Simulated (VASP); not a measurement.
Computed with PBE GGA, VASP's PBE PAW potentials (set 64) (plane waves; VASP).

The input files of a VASP run:

File POSCAR:
```
Ga32Sb31Te
1.0
 12.4495035576   0.0000000000   0.0000000000
  0.0000000000  12.4495035576   0.0000000000
  0.0000000000   0.0000000000  12.4495035576
Ga Sb Te
32 31 1
Cartesian
  6.2247517788   0.0000000000   0.0000000000
  9.3371276682   3.1123758894   0.0000000000
  9.3371276682   0.0000000000   3.1123758894
  0.0000000000   0.0000000000   0.0000000000
  3.1123758894   3.1123758894   0.0000000000
  6.2247517788   6.2247517788   0.0000000000
  9.3371276682   9.3371276682   0.0000000000
  3.1123758894   0.0000000000   3.1123758894
  6.1999648172   3.0684291418   3.1559740509
  9.3260102615   6.2123769723   3.1278381728
  6.2247517788   0.0000000000   6.2247517788
  9.3646410711   3.0931912044   6.2735413832
  9.3371276682   0.0000000000   9.3371276682
  0.0000000000   6.2247517788   0.0000000000
  3.1123758894   9.3371276682   0.0000000000
  0.0000000000   3.1123758894   3.1123758894
  3.1123758894   6.2247517788   3.1123758894
  6.2247517788   9.3371276682   3.1123758894
  0.0000000000   0.0000000000   6.2247517788
  3.1123758894   3.1123758894   6.2247517788
  6.2193237952   6.1966283503   6.2641046595
  9.3371276682   9.3371276682   6.2247517788
  3.1123758894   0.0000000000   9.3371276682
  6.2247517788   3.1123758894   9.3371276682
  9.3371276682   6.2247517788   9.3371276682
  0.0000000000   9.3371276682   3.1123758894
  0.0000000000   6.2247517788   6.2247517788
  3.1123758894   9.3371276682   6.2247517788
  0.0000000000   3.1123758894   9.3371276682
  3.1123758894   6.2247517788   9.3371276682
  6.2247517788   9.3371276682   9.3371276682
  0.0000000000   9.3371276682   9.3371276682
  7.7809397235   1.5561879447   1.5561879447
 10.8933156129   4.6685638341   1.5561879447
 10.8933156129   1.5561879447   4.6685638341
  1.5561879447   1.5561879447   1.5561879447
  4.6685638341   4.6685638341   1.5561879447
  7.7809397235   7.7809397235   1.5561879447
 10.8933156129  10.8933156129   1.5561879447
  4.6685638341   1.5561879447   4.6685638341
 10.8933156129   7.7809397235   4.6685638341
  7.7809397235   1.5561879447   7.7809397235
 10.8933156129   4.6685638341   7.7809397235
 10.8933156129   1.5561879447  10.8933156129
  1.5561879447   7.7809397235   1.5561879447
  4.6685638341  10.8933156129   1.5561879447
  1.5561879447   4.6685638341   4.6685638341
  4.6685638341   7.7809397235   4.6685638341
  7.7809397235  10.8933156129   4.6685638341
  1.5561879447   1.5561879447   7.7809397235
  4.6685638341   4.6685638341   7.7809397235
  7.7809397235   7.7809397235   7.7809397235
 10.8933156129  10.8933156129   7.7809397235
  4.6685638341   1.5561879447  10.8933156129
  7.7809397235   4.6685638341  10.8933156129
 10.8933156129   7.7809397235  10.8933156129
  1.5561879447  10.8933156129   4.6685638341
  1.5561879447   7.7809397235   7.7809397235
  4.6685638341  10.8933156129   7.7809397235
  1.5561879447   4.6685638341  10.8933156129
  4.6685638341   7.7809397235  10.8933156129
  7.7809397235  10.8933156129  10.8933156129
  1.5561879447  10.8933156129  10.8933156129
  7.7856954339   4.7162454327   4.7091118672
```

### KPOINTS
```
Automatic
0
gamma
1 1 1
0 0 0
```

INCAR:
```
EDIFF  =  1E-5
ENCUT  =  400   # plane-wave cut-off (eV)
ISIF  =  2   # forces and stress, cell fixed
ISMEAR  =  0
LASPH  =  T   # aspherical one-centre terms
ALGO  =  Fast
LMAXMIX  =  4   # l cut-off of mixed one-centre charges
ISYM  =  0
LREAL  =  Auto   # projection in real space or not
EDIFFG  =  -0.03   # ionic stop
NUPDOWN  =  1
SIGMA  =  0.05   # width (eV)
NELMIN  =  4
LORBIT  =  10
SYSTEM  =  Ga32Sb31Te
IBRION  =  2   # conjugate gradients
LWAVE  =  F
ISPIN  =  2
NELM  =  100
LCHARG  =  F
NSW  =  60
PREC  =  Normal
GGA  =  PE   # PBE
MAGMOM  =  64*0.0156
```

POTCAR, in this order: Ga Sb Te (PBE.64 set). Program: vasp_gam.

The run wrote:

File OUTCAR:
```
 ion  position               nearest neighbor table
   1  0.500  0.000  0.000-  33 2.70  46 2.70  54 2.70  62 2.70
   2  0.750  0.250  0.000-  33 2.70  34 2.70  44 2.70  55 2.70
   3  0.750  0.000  0.250-  33 2.70  35 2.70  39 2.70  49 2.70
   4  0.000  0.000  0.000-  36 2.70  39 2.70  44 2.70  63 2.70
   5  0.250  0.250  0.000-  36 2.70  37 2.70  54 2.70  60 2.70
   6  0.500  0.500  0.000-  37 2.70  38 2.70  55 2.70  61 2.70
   7  0.750  0.750  0.000-  38 2.70  39 2.70  56 2.70  62 2.70
   8  0.250  0.000  0.250-  36 2.70  40 2.70  46 2.70  57 2.70
   9  0.498  0.246  0.254-  40 2.63  33 2.71  37 2.73  64 2.76
  10  0.749  0.499  0.251-  64 2.67  41 2.70  34 2.70  38 2.71
  11  0.500  0.000  0.500-  40 2.70  42 2.70  49 2.70  59 2.70
  12  0.752  0.248  0.504-  43 2.66  42 2.67  35 2.70  64 2.75
  13  0.750  0.000  0.750-  42 2.70  44 2.70  53 2.70  62 2.70
  14  0.000  0.500  0.000-  34 2.70  45 2.70  56 2.70  60 2.70
  15  0.250  0.750  0.000-  45 2.70  46 2.70  61 2.70  63 2.70
  16  0.000  0.250  0.250-  34 2.70  35 2.70  36 2.70  47 2.70
  17  0.250  0.500  0.250-  37 2.70  45 2.70  47 2.70  48 2.70
  18  0.500  0.750  0.250-  38 2.70  46 2.70  48 2.70  49 2.70
  19  0.000  0.000  0.500-  35 2.70  50 2.70  53 2.70  57 2.70
  20  0.250  0.250  0.500-  40 2.70  47 2.70  50 2.70  51 2.70
  21  0.500  0.498  0.503-  51 2.65  64 2.66  52 2.69  48 2.73
  22  0.750  0.750  0.500-  41 2.70  49 2.70  52 2.70  53 2.70
  23  0.250  0.000  0.750-  50 2.70  54 2.70  59 2.70  63 2.70
  24  0.500  0.250  0.750-  42 2.70  51 2.70  54 2.70  55 2.70
  25  0.750  0.500  0.750-  43 2.70  52 2.70  55 2.70  56 2.70
  26  0.000  0.750  0.250-  39 2.70  41 2.70  45 2.70  57 2.70
  27  0.000  0.500  0.500-  41 2.70  43 2.70  47 2.70  58 2.70
  28  0.250  0.750  0.500-  48 2.70  57 2.70  58 2.70  59 2.70
  29  0.000  0.250  0.750-  43 2.70  44 2.70  50 2.70  60 2.70
  30  0.250  0.500  0.750-  51 2.70  58 2.70  60 2.70  61 2.70
  31  0.500  0.750  0.750-  52 2.70  59 2.70  61 2.70  62 2.70
  32  0.000  0.750  0.750-  53 2.70  56 2.70  58 2.70  63 2.70
  33  0.625  0.125  0.125-   1 2.70   2 2.70   3 2.70   9 2.71
  34  0.875  0.375  0.125-   2 2.70  14 2.70  16 2.70  10 2.70
  35  0.875  0.125  0.375-   3 2.70  16 2.70  19 2.70  12 2.70
  36  0.125  0.125  0.125-   4 2.70   5 2.70   8 2.70  16 2.70
  37  0.375  0.375  0.125-   5 2.70   6 2.70  17 2.70   9 2.73
  38  0.625  0.625  0.125-   6 2.70   7 2.70  18 2.70  10 2.71
  39  0.875  0.875  0.125-   3 2.70   4 2.70   7 2.70  26 2.70
...
```

File OSZICAR:
```
       N       E                     dE             d eps       ncg     rms          rms(c)
DAV:   1     0.165591100376E+04    0.16559E+04   -0.82507E+04   644   0.108E+03
DAV:   2    -0.181798568648E+02   -0.16741E+04   -0.16100E+04   800   0.195E+02
DAV:   3    -0.223546092931E+03   -0.20537E+03   -0.19588E+03   758   0.743E+01
DAV:   4    -0.231220311498E+03   -0.76742E+01   -0.75664E+01   736   0.146E+01
DAV:   5    -0.231402161937E+03   -0.18185E+00   -0.18109E+00   856   0.249E+00    0.205E+01
RMM:   6    -0.229635461157E+03    0.17667E+01   -0.14939E+00   645   0.200E+00    0.124E+01
RMM:   7    -0.229045144165E+03    0.59032E+00   -0.33903E+00   656   0.304E+00    0.160E+00
RMM:   8    -0.229058511282E+03   -0.13367E-01   -0.29695E-01   644   0.118E+00    0.741E-01
RMM:   9    -0.229071946906E+03   -0.13436E-01   -0.72292E-02   653   0.537E-01    0.474E-01
RMM:  10    -0.229074971885E+03   -0.30250E-02   -0.16706E-02   694   0.245E-01    0.336E-01
RMM:  11    -0.229077026379E+03   -0.20545E-02   -0.76276E-03   649   0.163E-01    0.981E-02
RMM:  12    -0.229076972642E+03    0.53737E-04   -0.15491E-03   660   0.666E-02    0.419E-02
RMM:  13    -0.229076966241E+03    0.64009E-05   -0.23074E-04   658   0.310E-02    0.324E-02
RMM:  14    -0.229077015255E+03   -0.49014E-04   -0.14771E-04   650   0.231E-02    0.799E-03
RMM:  15    -0.229077011843E+03    0.34114E-05   -0.24525E-05   428   0.100E-02
   1 F= -.22907701E+03 E0= -.22905829E+03  d E =-.229077E+03  mag=     1.0000
       N       E                     dE             d eps       ncg     rms          rms(c)
DAV:   1    -0.229159135620E+03   -0.82120E-01   -0.10962E+00   712   0.176E+00    0.675E-01
RMM:   2    -0.229165169214E+03   -0.60336E-02   -0.88776E-02   646   0.440E-01    0.278E-01
RMM:   3    -0.229166246897E+03   -0.10777E-02   -0.12534E-02   658   0.181E-01    0.196E-01
RMM:   4    -0.229166441042E+03   -0.19415E-03   -0.21782E-03   696   0.763E-02    0.798E-02
RMM:   5    -0.229166473214E+03   -0.32172E-04   -0.34041E-04   654   0.353E-02    0.254E-02
RMM:   6    -0.229166481214E+03   -0.79995E-05   -0.79118E-05   523   0.164E-02
   2 F= -.22916648E+03 E0= -.22914750E+03  d E =-.894694E-01  mag=     1.0000
       N       E                     dE             d eps       ncg     rms          rms(c)
DAV:   1    -0.229185544025E+03   -0.19071E-01   -0.14642E+00   680   0.202E+00    0.731E-01
RMM:   2    -0.229193331099E+03   -0.77871E-02   -0.11652E-01   646   0.509E-01    0.310E-01
RMM:   3    -0.229194747961E+03   -0.14169E-02   -0.16654E-02   658   0.210E-01    0.221E-01
RMM:   4    -0.229195007791E+03   -0.25983E-03   -0.28746E-03   696   0.888E-02    0.854E-02
RMM:   5    -0.229195058793E+03   -0.51001E-04   -0.49032E-04   671   0.417E-02    0.245E-02
RMM:   6    -0.229195069098E+03   -0.10305E-04   -0.98326E-05   543   0.187E-02    0.203E-02
RMM:   7    -0.229195071202E+03   -0.21042E-05   -0.17458E-05   404   0.828E-03
   3 F= -.22919507E+03 E0= -.22917588E+03  d E =-.118059E+00  mag=     1.0000
       N       E                     dE             d eps       ncg     rms          rms(c)
DAV:   1    -0.229195615455E+03   -0.54636E-03   -0.27434E-02   712   0.277E-01    0.103E-01
RMM:   2    -0.229195757502E+03   -0.14205E-03   -0.21445E-03   644   0.694E-02    0.408E-02
RMM:   3    -0.229195783555E+03   -0.26053E-04   -0.30951E-04   629   0.283E-02    0.276E-02
RMM:   4    -0.229195787333E+03   -0.37781E-05   -0.46274E-05   469   0.116E-02
   4 F= -.22919579E+03 E0= -.22917662E+03  d E =-.118775E+00  mag=     1.0000
       N       E                     dE             d eps       ncg     rms          rms(c)
DAV:   1    -0.229207627037E+03   -0.11843E-01   -0.21994E-01   680   0.867E-01    0.215E-01
RMM:   2    -0.229208786810E+03   -0.11598E-02   -0.15150E-02   644   0.201E-01    0.984E-02
RMM:   3    -0.229208994056E+03   -0.20725E-03   -0.23236E-03   660   0.831E-02    0.661E-02
RMM:   4    -0.229209012494E+03   -0.18439E-04   -0.37890E-04   665   0.360E-02    0.217E-02
RMM:   5    -0.229209021048E+03   -0.85535E-05   -0.84029E-05   561   0.172E-02
   5 F= -.22920902E+03 E0= -.22918978E+03  d E =-.132337E-01  mag=     1.0000
       N       E                     dE             d eps       ncg     rms          rms(c)
DAV:   1    -0.229214528342E+03   -0.55158E-02   -0.38829E-01   680   0.115E+00    0.281E-01
RMM:   2    -0.229216597676E+03   -0.20693E-02   -0.26881E-02   644   0.268E-01    0.131E-01
RMM:   3    -0.229216975608E+03   -0.37793E-03   -0.41714E-03   663   0.111E-01    0.903E-02
RMM:   4    -0.229217006206E+03   -0.30598E-04   -0.66659E-04   663   0.484E-02    0.271E-02
RMM:   5    -0.229217024279E+03   -0.18073E-04   -0.17077E-04   696   0.238E-02    0.152E-02
RMM:   6    -0.229217025201E+03   -0.92280E-06   -0.21573E-05   410   0.977E-03
   6 F= -.22921703E+03 E0= -.22919774E+03  d E =-.212379E-01  mag=     1.0000
       N       E                     dE             d eps       ncg     rms          rms(c)
DAV:   1    -0.229217184002E+03   -0.15972E-03   -0.23293E-02   720   0.281E-01    0.717E-02
RMM:   2    -0.229217306515E+03   -0.12251E-03   -0.16113E-03   644   0.658E-02    0.322E-02
RMM:   3    -0.229217328456E+03   -0.21941E-04   -0.24988E-04   656   0.274E-02    0.211E-02
RMM:   4    -0.229217330835E+03   -0.23788E-05   -0.41503E-05   464   0.120E-02
   7 F= -.22921733E+03 E0= -.22919804E+03  d E =-.215435E-01  mag=     1.0000
       N       E                     dE             d eps       ncg     rms          rms(c)
DAV:   1    -0.229220929704E+03   -0.36012E-02   -0.14666E-01   680   0.715E-01    0.164E-01
RMM:   2    -0.229221675202E+03   -0.74550E-03   -0.97319E-03   644   0.165E-01    0.672E-02
RMM:   3    -0.229221813841E+03   -0.13864E-03   -0.15621E-03   667   0.687E-02    0.418E-02
RMM:   4    -0.229221827291E+03   -0.13450E-04   -0.24231E-04   667   0.292E-02    0.172E-02
RMM:   5    -0.229221832052E+03   -0.47611E-05   -0.50208E-05   495   0.141E-02
   8 F= -.22922183E+03 E0= -.22920254E+03  d E =-.450122E-02  mag=     1.0000
       N       E                     dE             d eps       ncg     rms          rms(c)
DAV:   1    -0.229222171532E+03   -0.34424E-03   -0.52934E-02   712   0.430E-01    0.985E-02
RMM:   2    -0.229222447843E+03   -0.27631E-03   -0.35694E-03   644   0.997E-02    0.403E-02
RMM:   3    -0.229222500798E+03   -0.52955E-04   -0.58190E-04   673   0.419E-02    0.261E-02
RMM:   4    -0.229222505870E+03   -0.50723E-05   -0.88710E-05   594   0.179E-02
   9 F= -.22922251E+03 E0= -.22920321E+03  d E =-.517504E-02  mag=     1.0000
       N       E                     dE             d eps       ncg     rms          rms(c)
DAV:   1    -0.229223545865E+03   -0.10451E-02   -0.40807E-02   679   0.376E-01    0.922E-02
RMM:   2    -0.229223741227E+03   -0.19536E-03   -0.26042E-03   644   0.862E-02    0.285E-02
RMM:   3    -0.229223779710E+03   -0.38483E-04   -0.42177E-04   664   0.363E-02    0.160E-02
RMM:   4    -0.229223784173E+03   -0.44625E-05   -0.64289E-05   530   0.154E-02
  10 F= -.22922378E+03 E0= -.22920449E+03  d E =-.127830E-02  mag=     1.0000
```

OUTCAR:
```
------------------------ aborting loop because EDIFF is reached ----------------------------------------
  FORCE on cell =-STRESS in cart. coord.  units (eV):
  Direction    XX          YY          ZZ          XY          YZ          ZX
  --------------------------------------------------------------------------------------
  Total       15.5266489     15.5380196     15.5144328     -0.0149609      0.0413091     -0.0208298
  in kB       12.8923537     12.9017953     12.8822103     -0.0124226      0.0343005     -0.0172958
  external PRESSURE =      12.8921198 kB  Pullay stress =       0.0000000 kB
  volume of cell :     1929.55
      direct lattice vectors                 reciprocal lattice vectors
    12.449503558  0.000000000  0.000000000     0.080324488  0.000000000  0.000000000
     0.000000000 12.449503558  0.000000000     0.000000000  0.080324488  0.000000000
     0.000000000  0.000000000 12.449503558     0.000000000  0.000000000  0.080324488
  FREE ENERGIE OF THE ION-ELECTRON SYSTEM (eV)
  ---------------------------------------------------
  free  energy   TOTEN  =      -229.2237841727 eV

  energy  without entropy=     -229.1851952662  energy(sigma->0) =     -229.20448972

 total charge

# of ion       s       p       d       tot
------------------------------------------
    1        1.111   1.073   0.084   2.267
    2        1.105   1.079   0.084   2.268
    3        1.105   1.079   0.084   2.268
    4        1.106   1.074   0.083   2.263
    5        1.111   1.072   0.084   2.267
    6        1.105   1.079   0.084   2.268
    7        1.111   1.072   0.084   2.266
    8        1.111   1.072   0.084   2.267
    9        1.123   1.017   0.084   2.224
   10        1.123   1.015   0.084   2.221
   11        1.105   1.079   0.084   2.268
   12        1.123   1.015   0.084   2.222
   13        1.111   1.074   0.084   2.269
   14        1.111   1.072   0.084   2.267
   15        1.106   1.074   0.083   2.263
   16        1.105   1.079   0.084   2.268
   17        1.105   1.080   0.084   2.269
   18        1.104   1.079   0.084   2.268
   19        1.110   1.074   0.084   2.268
   20        1.105   1.079   0.084   2.268
   21        1.123   1.015   0.084   2.222
   22        1.105   1.079   0.084   2.268
   23        1.106   1.074   0.084   2.263
   24        1.105   1.079   0.084   2.268
   25        1.105   1.079   0.084   2.268
   26        1.111   1.072   0.084   2.266
   27        1.105   1.079   0.084   2.268
   28        1.110   1.074   0.084   2.268
   29        1.111   1.073   0.084   2.267
   30        1.111   1.074   0.084   2.268
   31        1.111   1.073   0.084   2.268
   32        1.106   1.074   0.083   2.263
   33        1.134   1.332   0.022   2.488
   34        1.134   1.332   0.022   2.488
   35        1.134   1.332   0.022   2.488
   36        1.133   1.333   0.022   2.488
   37        1.134   1.333   0.022   2.489
   38        1.134   1.331   0.022   2.487
   39        1.133   1.333   0.022   2.489
   40        1.134   1.332   0.022   2.488
   41        1.134   1.332   0.022   2.488
   42        1.134   1.332   0.022   2.488
   43        1.134   1.332   0.022   2.488
   44        1.133   1.333   0.022   2.489
   45        1.133   1.333   0.022   2.489
   46        1.133   1.333   0.022   2.488
   47        1.130   1.336   0.022   2.488
   48        1.134   1.332   0.022   2.488
   49        1.130   1.336   0.022   2.488
   50        1.133   1.333   0.022   2.489
   51        1.134   1.332   0.022   2.488
   52        1.134   1.332   0.022   2.488
   53        1.133   1.333   0.022   2.489
   54        1.133   1.333   0.022   2.489
   55        1.130   1.336   0.022   2.488
   56        1.133   1.333   0.022   2.489
   57        1.137   1.330   0.022   2.489
   58        1.133   1.333   0.022   2.489
   59        1.133   1.333   0.022   2.489
   60        1.137   1.330   0.022   2.489
   61        1.133   1.333   0.022   2.489
   62        1.137   1.330   0.022   2.489
   63        1.131   1.332   0.022   2.486
   64        1.370   2.013   0.022   3.405
--------------------------------------------------
tot         72.007  77.505   3.392 152.904

 magnetization (x)

# of ion       s       p       d       tot
------------------------------------------
    1       -0.001   0.004   0.002   0.005
    2       -0.001   0.005   0.002   0.006
    3       -0.001   0.005   0.002   0.006
    4       -0.001   0.004   0.002   0.005
    5       -0.001   0.004   0.002   0.005
    6       -0.001   0.005   0.002   0.006
    7       -0.001   0.004   0.002   0.005
    8       -0.001   0.004   0.002   0.005
    9       -0.000   0.003   0.001   0.004
   10       -0.000   0.003   0.001   0.004
   11       -0.001   0.005   0.002   0.006
   12       -0.000   0.003   0.001   0.004
   13       -0.001   0.004   0.002   0.005
   14       -0.001   0.004   0.002   0.005
   15       -0.001   0.004   0.002   0.005
   16       -0.001   0.005   0.002   0.006
   17       -0.001   0.005   0.002   0.006
...
```
(Selected blocks of OUTCAR.)

### CONTCAR
```
Ga32Sb31Te
   1.00000000000000
    12.4495035575999999    0.0000000000000000    0.0000000000000000
     0.0000000000000000   12.4495035575999999    0.0000000000000000
     0.0000000000000000    0.0000000000000000   12.4495035575999999
  Ga              Sb              Te
    32    31     1
Direct
     0.4996294613617990    0.9998137468377478    0.0000566614955470
     0.7499599611489278    0.2497435897475240    0.9992184202660345
     0.7500371219726230    0.9990813109454391    0.2497840413486307
     0.0000401666844021    0.9999138239902580    0.9998925515626649
     0.2500718568796517    0.2496633869811031    0.0000820322994297
     0.4997090341417960    0.4997914763722863    0.9992330512376879
     0.7505068863904385    0.7502276323007182    0.9998219431013312
     0.2494583299902719    0.9994552828980380    0.2495644165228971
     0.4953375384652059    0.2452027151129224    0.2464974400839547
     0.7542332772517004    0.5044652087066364    0.2458554595450583
     0.4999747281184116    0.9987388738128399    0.5003907305708429
     0.7554828909085283    0.2449911220661290    0.5058736365990126
     0.7505031465274753    0.9993472833325973    0.7505885575092062
     0.0001377875834450    0.5004192876502462    0.9999420421412283
     0.2499627501666969    0.7499856248600635    0.9999005890400134
     0.0009163921316546    0.2498932041115406    0.2498338562957410
     0.2492355860676953    0.5000379991548201    0.2498094193400311
     0.4997720827452932    0.7508263588184922    0.2500784269776509
     0.0003339349460982    0.9994848520391544    0.5003343600215246
     0.2485683246765301    0.2497467897662777    0.5002489673428466
     0.4948444340527147    0.5046976288352660    0.5061383109791762
     0.7502181022655736    0.7509694463825879    0.5000475127851257
     0.2499807439617379    0.9998816020172124    0.7500089410556022
     0.4999697775710179    0.2495703126074756    0.7512919261626007
     0.7500947114035926    0.5003072083605159    0.7512323122581062
     0.0004060679047318    0.7502949544759219    0.2494422865104139
     0.0010690693018243    0.5003178419358839    0.4999552566427230
     0.2498181162818571    0.7501758289181121    0.5003080011334582
     0.0006094822652478    0.2495401115469208    0.7508014340700148
     0.2493635717363477    0.5005219542615440    0.7506511142050658
     0.4995134675608065    0.7505135195150957    0.7507612571174501
     0.0000802663766801    0.7500478485514839    0.7499862595769142
     0.6259691782544184    0.1245081923119104    0.1247425798800165
     0.8754748725923318    0.3736878465423359    0.1244599125561703
     0.8757899153219058    0.1241617731198197    0.3737914161073586
     0.1251844819160719    0.1249218095263385    0.1248686926281495
     0.3746549091106471    0.3758430052555570    0.1249033225602405
     0.6236339327897362    0.6255892750629961    0.1243701315001724
     0.8751010165655259    0.8748315318783351    0.1249041111306366
     0.3739239690023281    0.1238463472801798    0.3767022976964939
     0.8757507206321632    0.6258042734652872    0.3762577989619055
     0.6238561773790832    0.1238694756886395    0.6261858924028039
     0.8763190870013653    0.3765538119387937    0.6263595979661354
     0.8750067098329158    0.1248728644636590    0.8749269094882284
     0.1248780394542126    0.6249765187861223    0.1249280769143268
     0.3749345344832629    0.8751106680545033    0.1249834517278268
     0.1249969171761487    0.3750581289131880    0.3748862278872974
     0.3742860322352599    0.6254618526204890    0.3740473823847628
     0.6250139825885926    0.8749274424590288    0.3749473018709561
     0.1246403750546693    0.1247367667732130    0.6252027707874102
     0.3736356008739290    0.3733418836676344    0.6264872314665131
     0.6262546483303683    0.6261417552800298    0.6262562197924466
     0.8750822783186750    0.8751804867796336    0.6250719273739369
     0.3748722950887266    0.1247922542705022    0.8753400699669132
     0.6249892686184594    0.3749721328708040    0.8751333608706453
     0.8751703732861217    0.6251178473395160    0.8752966414791749
     0.1249832797734124    0.8748773994139933    0.3750962258506623
     0.1252351360792574    0.6251420654940427    0.6250591379617244
     0.3748362965816345    0.8746837835706455    0.6251780675333042
     0.1250556850105074    0.3749918993643606    0.8754048667430168
     0.3749205189646340    0.6249598268470677    0.8749607799366285
     0.6249971062383620    0.8750508224460393    0.8753065593605787
     0.1250101948178949    0.8749962125586424    0.8749533590360108
     0.6249753977866066    0.3748282190438377    0.3764374623795632
```

The supercell is sampled at Γ alone, which is coarse: total energies, pressure and levels can be off, energies of defects by several tenths of an eV.

The cell is a supercell with a defect, built from GaSb (zinc blende): Te_Sb.
